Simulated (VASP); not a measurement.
Output of a VASP run:

File OSZICAR:
```
       N       E                     dE             d eps       ncg     rms          rms(c)
DAV:   1     0.273622254222E+02    0.27362E+02   -0.63805E+03   320   0.135E+03
DAV:   2    -0.186416518283E+02   -0.46004E+02   -0.44303E+02   392   0.201E+02
DAV:   3    -0.249232663095E+02   -0.62816E+01   -0.62633E+01   596   0.574E+01
DAV:   4    -0.251563065290E+02   -0.23304E+00   -0.23262E+00   426   0.134E+01
DAV:   5    -0.251625654261E+02   -0.62589E-02   -0.62586E-02   524   0.181E+00    0.308E+00
DAV:   6    -0.235067468989E+02    0.16558E+01   -0.76393E-01   474   0.647E+00    0.230E+00
DAV:   7    -0.231846266978E+02    0.32212E+00   -0.24317E-01   346   0.544E+00    0.629E-01
DAV:   8    -0.240562582218E+02   -0.87163E+00   -0.49938E-01   348   0.555E+00    0.515E-01
DAV:   9    -0.237731271652E+02    0.28313E+00   -0.29086E-02   354   0.241E+00    0.437E-01
DAV:  10    -0.231753109028E+02    0.59782E+00   -0.14600E-01   326   0.396E+00    0.245E-01
DAV:  11    -0.233454862857E+02   -0.17018E+00   -0.73688E-02   324   0.464E+00    0.276E-01
DAV:  12    -0.233131403363E+02    0.32346E-01   -0.55357E-03   456   0.976E-01    0.283E-01
DAV:  13    -0.233658593392E+02   -0.52719E-01   -0.39614E-03   332   0.102E+00    0.256E-01
DAV:  14    -0.234331178906E+02   -0.67259E-01   -0.19444E-02   324   0.214E+00    0.148E-01
DAV:  15    -0.234326982059E+02    0.41968E-03   -0.11139E-03   332   0.484E-01    0.123E-01
DAV:  16    -0.234374250063E+02   -0.47268E-02   -0.12788E-03   332   0.416E-01    0.469E-02
DAV:  17    -0.234392255879E+02   -0.18006E-02   -0.16346E-03   324   0.495E-01    0.366E-02
DAV:  18    -0.234392107499E+02    0.14838E-04   -0.63605E-05   458   0.815E-02    0.372E-02
DAV:  19    -0.234392263173E+02   -0.15567E-04   -0.44026E-06   346   0.289E-02    0.311E-02
DAV:  20    -0.234392702792E+02   -0.43962E-04   -0.20761E-05   326   0.657E-02    0.103E-02
DAV:  21    -0.234392923737E+02   -0.22095E-04   -0.91580E-06   332   0.478E-02    0.372E-03
DAV:  22    -0.234392932575E+02   -0.88374E-06   -0.10228E-06   358   0.166E-02    0.508E-03
DAV:  23    -0.234392883702E+02    0.48872E-05   -0.13970E-06   332   0.166E-02    0.587E-03
DAV:  24    -0.234392918492E+02   -0.34789E-05   -0.26487E-06   324   0.240E-02    0.290E-03
DAV:  25    -0.234392919767E+02   -0.12755E-06   -0.31828E-07   340   0.868E-03    0.203E-03
DAV:  26    -0.234392922001E+02   -0.22340E-06   -0.13107E-07   316   0.359E-03    0.114E-03
DAV:  27    -0.234392927548E+02   -0.55471E-06   -0.66422E-08   198   0.437E-03    0.943E-04
DAV:  28    -0.234392934534E+02   -0.69854E-06   -0.21419E-08   170   0.194E-03    0.787E-04
DAV:  29    -0.234392936708E+02   -0.21747E-06   -0.71037E-09   166   0.117E-03    0.495E-04
DAV:  30    -0.234392939384E+02   -0.26755E-06   -0.92625E-09   166   0.114E-03    0.116E-04
DAV:  31    -0.234392939746E+02   -0.36211E-07   -0.32453E-09   166   0.639E-04
   1 F= -.23439294E+02 E0= -.23439294E+02  d E =-.156435E-11
```

OUTCAR:
```
------------------------ aborting loop because EDIFF is reached ----------------------------------------
  FORCE on cell =-STRESS in cart. coord.  units (eV):
  Direction    XX          YY          ZZ          XY          YZ          ZX
  --------------------------------------------------------------------------------------
  Total        0.0074446      0.0074446      0.0074446     -0.0000000      0.0000000     -0.0000000
  in kB        0.2241254      0.2241254      0.2241254     -0.0000000      0.0000000     -0.0000000
  external PRESSURE =       0.2241254 kB  Pullay stress =       0.0000000 kB
  volume of cell :       53.22
      direct lattice vectors                 reciprocal lattice vectors
     0.000000000  2.985450650  2.985450650    -0.167478903  0.167478903  0.167478903
     2.985450650  0.000000000  2.985450650     0.167478903 -0.167478903  0.167478903
     2.985450650  2.985450650  0.000000000     0.167478903  0.167478903 -0.167478903
 POSITION                                       TOTAL-FORCE (eV/Angst)
 -----------------------------------------------------------------------------------
      1.49273      1.49273      1.49273         0.000000      0.000000      0.000000
      4.47818      4.47818      4.47818        -0.000000     -0.000000     -0.000000
      0.00000      0.00000      0.00000         0.000000      0.000000     -0.000000
 -----------------------------------------------------------------------------------
    total drift:                                0.000000      0.000000      0.000000
  FREE ENERGIE OF THE ION-ELECTRON SYSTEM (eV)
  ---------------------------------------------------
  free  energy   TOTEN  =       -23.4392939746 eV

  energy  without entropy=      -23.4392939746  energy(sigma->0) =      -23.43929397
```
(Selected blocks of OUTCAR.)

File POSCAR:
```
Li2Se
1
    0.0000000000     2.9854506505     2.9854506505
    2.9854506505     0.0000000000     2.9854506505
    2.9854506505     2.9854506505     0.0000000000
Li Se
2 1
Direct
  0.2500000000   0.2500000000   0.2500000000
  0.7500000000   0.7500000000   0.7500000000
  0.0000000000   0.0000000000   0.0000000000
```

Problem. Write an INCAR and KPOINTS that could have produced this output.

Solution. One answer among several that fit: the input of the run itself, r2SCAN meta-GGA, plane waves, VASP's PBE PAW potentials (set 64).

### KPOINTS
```
Automatic mesh
0
Gamma
6 6 6
0 0 0
```

### INCAR
```
LMIXTAU = T
PREC = Accurate
ISIF = 2   ! forces and stress, cell fixed
METAGGA = R2SCAN
SYSTEM = Li2Se
ENCUT = 600
LWAVE = F
LREAL = F
LMAXMIX = 4   ! l cut-off of mixed one-centre charges
LCHARG = F
NELM = 100   ! most electronic steps
EDIFF = 1E-7   ! SCF stop (eV)
ISMEAR = 0   ! Gaussian
ALGO = Normal   ! blocked Davidson
LASPH = T   ! aspherical one-centre terms
SIGMA = 0.05   ! width (eV)
```

POTCAR, in this order: Li_sv Se (PBE.64 set). Program: vasp_std.

The compound is Li2Se in the antifluorite structure. It was relaxed first.
